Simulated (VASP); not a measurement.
OSZICAR of a VASP run on Zn (hcp) for elastic constants by finite differences (IBRION = 6), where the numbered steps after the first are small strains and atomic displacements, not a relaxation:

File OSZICAR:
```
...
DAV:   4    -0.316952127921E+01    0.15596E-01   -0.66351E-03  4808   0.148E+00    0.638E-02
DAV:   5    -0.316954523343E+01   -0.23954E-04   -0.10549E-03  3504   0.402E-01    0.145E-02
DAV:   6    -0.316950864018E+01    0.36593E-04   -0.38149E-05  3656   0.894E-02    0.450E-03
DAV:   7    -0.316950667129E+01    0.19689E-05   -0.13912E-06  3744   0.170E-02    0.249E-03
DAV:   8    -0.316950566337E+01    0.10079E-05   -0.70881E-08  1920   0.494E-03    0.392E-04
DAV:   9    -0.316950573067E+01   -0.67306E-07   -0.21758E-08  1776   0.315E-03
   6 F= -.31695057E+01 E0= -.31694019E+01  d E =-.311610E-03
       N       E                     dE             d eps       ncg     rms          rms(c)
DAV:   1    -0.361163397449E+01   -0.44213E+00   -0.59591E+00  3440   0.401E+01    0.470E+00
DAV:   2    -0.324644863548E+01    0.36519E+00   -0.14692E+00  3256   0.274E+01    0.186E+00
DAV:   3    -0.318765796094E+01    0.58791E-01   -0.60189E-02  3832   0.473E+00    0.101E+00
DAV:   4    -0.316529076584E+01    0.22367E-01   -0.17047E-02  4736   0.255E+00    0.118E-01
DAV:   5    -0.316544773191E+01   -0.15697E-03   -0.26110E-03  3424   0.659E-01    0.424E-02
DAV:   6    -0.316544291177E+01    0.48201E-05   -0.89871E-05  3368   0.126E-01    0.545E-03
DAV:   7    -0.316544231547E+01    0.59630E-06   -0.12441E-06  3704   0.148E-02    0.331E-03
DAV:   8    -0.316544198002E+01    0.33544E-06   -0.21326E-07  2560   0.699E-03    0.444E-04
DAV:   9    -0.316544194848E+01    0.31548E-07   -0.64510E-09  1664   0.848E-04
   7 F= -.31654419E+01 E0= -.31653911E+01  d E =-.152588E-03
       N       E                     dE             d eps       ncg     rms          rms(c)
DAV:   1    -0.330203423956E+01   -0.13659E+00   -0.20304E+00 14920   0.228E+01    0.251E+00
DAV:   2    -0.319647107143E+01    0.10556E+00   -0.33620E-01 15656   0.128E+01    0.111E+00
DAV:   3    -0.317538194739E+01    0.21089E-01   -0.10697E-02 15872   0.186E+00    0.554E-01
DAV:   4    -0.316883450472E+01    0.65474E-02   -0.66767E-03 19368   0.149E+00    0.682E-02
DAV:   5    -0.316892003895E+01   -0.85534E-04   -0.11582E-03 14584   0.509E-01    0.277E-02
DAV:   6    -0.316890726120E+01    0.12778E-04   -0.15208E-04 14320   0.244E-01    0.915E-03
DAV:   7    -0.316890715117E+01    0.11003E-06   -0.58981E-06 16096   0.551E-02    0.213E-03
DAV:   8    -0.316890729150E+01   -0.14033E-06   -0.48485E-07 13744   0.133E-02    0.212E-04
DAV:   9    -0.316890728664E+01    0.48562E-08   -0.14196E-08  7272   0.185E-03
   8 F= -.31689073E+01 E0= -.31689414E+01  d E =0.102332E-03
       N       E                     dE             d eps       ncg     rms          rms(c)
DAV:   1    -0.325094719511E+01   -0.82040E-01   -0.96219E-01 16464   0.104E+01    0.192E+00
DAV:   2    -0.319772809626E+01    0.53219E-01   -0.38383E-02 15576   0.442E+00    0.115E+00
DAV:   3    -0.316860243580E+01    0.29126E-01   -0.29911E-02 19512   0.399E+00    0.106E-01
DAV:   4    -0.316891301051E+01   -0.31057E-03   -0.38286E-03 13288   0.742E-01    0.696E-02
DAV:   5    -0.316891101507E+01    0.19954E-05   -0.55174E-05 15648   0.100E-01    0.130E-02
DAV:   6    -0.316890725521E+01    0.37599E-05   -0.33158E-06 18736   0.420E-02    0.155E-03
DAV:   7    -0.316890728714E+01   -0.31931E-07   -0.63501E-07 14736   0.896E-03
   9 F= -.31689073E+01 E0= -.31689414E+01  d E =0.102370E-03
       N       E                     dE             d eps       ncg     rms          rms(c)
DAV:   1    -0.320725179290E+01   -0.38345E-01   -0.82415E-01 14528   0.966E+00    0.131E+00
DAV:   2    -0.318397808239E+01    0.23274E-01   -0.21462E-02 13360   0.340E+00    0.799E-01
DAV:   3    -0.316910504867E+01    0.14873E-01   -0.12643E-02 19024   0.297E+00    0.549E-02
DAV:   4    -0.316928030066E+01   -0.17525E-03   -0.20471E-03 12432   0.534E-01    0.411E-02
DAV:   5    -0.316926321464E+01    0.17086E-04   -0.29194E-05 16312   0.716E-02    0.111E-02
DAV:   6    -0.316926346453E+01   -0.24988E-06   -0.38387E-06 14544   0.377E-02    0.270E-03
DAV:   7    -0.316926353210E+01   -0.67571E-07   -0.42508E-07 13552   0.106E-02
  10 F= -.31692635E+01 E0= -.31693035E+01  d E =0.119775E-03
       N       E                     dE             d eps       ncg     rms          rms(c)
DAV:   1    -0.324256032284E+01   -0.73297E-01   -0.88927E-01 15784   0.102E+01    0.190E+00
DAV:   2    -0.319573845418E+01    0.46822E-01   -0.32866E-02 14320   0.428E+00    0.115E+00
DAV:   3    -0.316897676097E+01    0.26762E-01   -0.21280E-02 18872   0.406E+00    0.883E-02
DAV:   4    -0.316926180778E+01   -0.28505E-03   -0.32550E-03 12344   0.674E-01    0.634E-02
DAV:   5    -0.316926934184E+01   -0.75341E-05   -0.33717E-05 14912   0.789E-02    0.176E-02
DAV:   6    -0.316926360502E+01    0.57368E-05   -0.28429E-06 18024   0.464E-02    0.362E-03
DAV:   7    -0.316926357548E+01    0.29540E-07   -0.56178E-07 13680   0.787E-03
  11 F= -.31692636E+01 E0= -.31693035E+01  d E =0.119786E-03
       N       E                     dE             d eps       ncg     rms          rms(c)
DAV:   1    -0.320845021487E+01   -0.39187E-01   -0.71916E-01 16056   0.882E+00    0.131E+00
DAV:   2    -0.318490808897E+01    0.23542E-01   -0.16983E-02 14672   0.302E+00    0.799E-01
DAV:   3    -0.316917586704E+01    0.15732E-01   -0.10524E-02 19016   0.297E+00    0.531E-02
DAV:   4    -0.316933247014E+01   -0.15660E-03   -0.18287E-03 12304   0.488E-01    0.390E-02
DAV:   5    -0.316927615414E+01    0.56316E-04   -0.19874E-05 16392   0.636E-02    0.957E-03
DAV:   6    -0.316926354173E+01    0.12612E-04   -0.24980E-06 15680   0.313E-02    0.234E-03
DAV:   7    -0.316926203100E+01    0.15107E-05   -0.29806E-07 12408   0.770E-03    0.953E-04
DAV:   8    -0.316926194738E+01    0.83623E-07   -0.11279E-08  6656   0.164E-03
  12 F= -.31692619E+01 E0= -.31692997E+01  d E =0.113157E-03
       N       E                     dE             d eps       ncg     rms          rms(c)
DAV:   1    -0.324258710509E+01   -0.73325E-01   -0.90855E-01 16032   0.102E+01    0.190E+00
DAV:   2    -0.319571906374E+01    0.46868E-01   -0.33084E-02 14584   0.424E+00    0.115E+00
DAV:   3    -0.316895385342E+01    0.26765E-01   -0.21112E-02 18632   0.405E+00    0.876E-02
DAV:   4    -0.316926026894E+01   -0.30642E-03   -0.34475E-03 12432   0.689E-01    0.641E-02
DAV:   5    -0.316926754558E+01   -0.72766E-05   -0.32431E-05 14840   0.685E-02    0.169E-02
DAV:   6    -0.316926190039E+01    0.56452E-05   -0.26660E-06 17864   0.544E-02    0.291E-03
DAV:   7    -0.316926192077E+01   -0.20380E-07   -0.60368E-07 13160   0.787E-03
  13 F= -.31692619E+01 E0= -.31692996E+01  d E =0.113155E-03
       N       E                     dE             d eps       ncg     rms          rms(c)
DAV:   1    -0.318962180775E+01   -0.20360E-01   -0.14823E+00 14080   0.117E+01    0.904E-01
DAV:   2    -0.317857377380E+01    0.11048E-01   -0.11746E-02 15232   0.234E+00    0.555E-01
DAV:   3    -0.317036085883E+01    0.82129E-02   -0.54370E-03 20560   0.213E+00    0.167E-02
DAV:   4    -0.317044817629E+01   -0.87317E-04   -0.95851E-04 13600   0.349E-01    0.100E-02
DAV:   5    -0.317044187624E+01    0.63000E-05   -0.23164E-06 16872   0.189E-02    0.172E-03
DAV:   6    -0.317044092713E+01    0.94911E-06   -0.28479E-07 11944   0.102E-02    0.329E-04
DAV:   7    -0.317044087951E+01    0.47615E-07   -0.17169E-08  7952   0.226E-03
  14 F= -.31704409E+01 E0= -.31704359E+01  d E =-.148347E-04
       N       E                     dE             d eps       ncg     rms          rms(c)
DAV:   1    -0.317027693978E+01    0.16399E-03   -0.26803E+00 12832   0.137E+01    0.651E-02
DAV:   2    -0.317051300636E+01   -0.23607E-03   -0.33483E-03 14096   0.677E-01    0.415E-02
DAV:   3    -0.317044180627E+01    0.71200E-04   -0.14291E-04 15600   0.956E-02    0.537E-03
DAV:   4    -0.317044125864E+01    0.54763E-06   -0.24397E-06 13912   0.220E-02    0.306E-03
DAV:   5    -0.317044087363E+01    0.38500E-06   -0.53124E-07 15928   0.519E-03    0.650E-04
DAV:   6    -0.317044085505E+01    0.18580E-07   -0.41489E-08  7680   0.163E-03
  15 F= -.31704409E+01 E0= -.31704359E+01  d E =-.148276E-04
       N       E                     dE             d eps       ncg     rms          rms(c)
DAV:   1    -0.316981347824E+01    0.62740E-03   -0.22208E+00  4608   0.129E+01    0.514E-02
DAV:   2    -0.317014061270E+01   -0.32713E-03   -0.34857E-03  5408   0.735E-01    0.305E-02
DAV:   3    -0.317013972251E+01    0.89020E-06   -0.41643E-05  5704   0.815E-02    0.980E-03
DAV:   4    -0.317014649489E+01   -0.67724E-05   -0.68547E-06  5640   0.356E-02    0.174E-03
DAV:   5    -0.317014885053E+01   -0.23556E-05   -0.49747E-07  5536   0.680E-03    0.649E-04
DAV:   6    -0.317014929417E+01   -0.44364E-06   -0.29086E-08  3048   0.205E-03    0.271E-04
DAV:   7    -0.317014944562E+01   -0.15145E-06   -0.50632E-09  2672   0.101E-03    0.599E-05
DAV:   8    -0.317014945518E+01   -0.95597E-08   -0.10038E-09  2640   0.469E-04
  16 F= -.31701495E+01 E0= -.31701424E+01  d E =-.212926E-04
       N       E                     dE             d eps       ncg     rms          rms(c)
DAV:   1    -0.316973411372E+01    0.41533E-03   -0.37316E+00  4616   0.164E+01    0.786E-02
DAV:   2    -0.317019940033E+01   -0.46529E-03   -0.54612E-03  5232   0.889E-01    0.456E-02
DAV:   3    -0.317015489531E+01    0.44505E-04   -0.71526E-05  5688   0.106E-01    0.133E-02
DAV:   4    -0.317015007055E+01    0.48248E-05   -0.97775E-06  5552   0.467E-02    0.329E-03
DAV:   5    -0.317014948005E+01    0.59049E-06   -0.13223E-06  5544   0.963E-03    0.871E-04
DAV:   6    -0.317014945453E+01    0.25517E-07   -0.70323E-08  3360   0.360E-03
  17 F= -.31701495E+01 E0= -.31701424E+01  d E =-.212925E-04
```

Which electronic solver shows in the log?

It is blocked Davidson (ALGO = Normal, or the opening steps of other solvers). The INCAR had ALGO = Normal.

Can the final energy be trusted as converged?

Self-consistency was reached, but the last energy is that of a slightly distorted structure, not of the relaxed crystal. It stopped with EDIFF = 1E-7, NELM = 100 (PBEsol GGA, plane waves, VASP's PBE PAW potentials (set 64)).

The compound is Zn in the hcp structure. It was relaxed first, which changed the volume by -8 %.
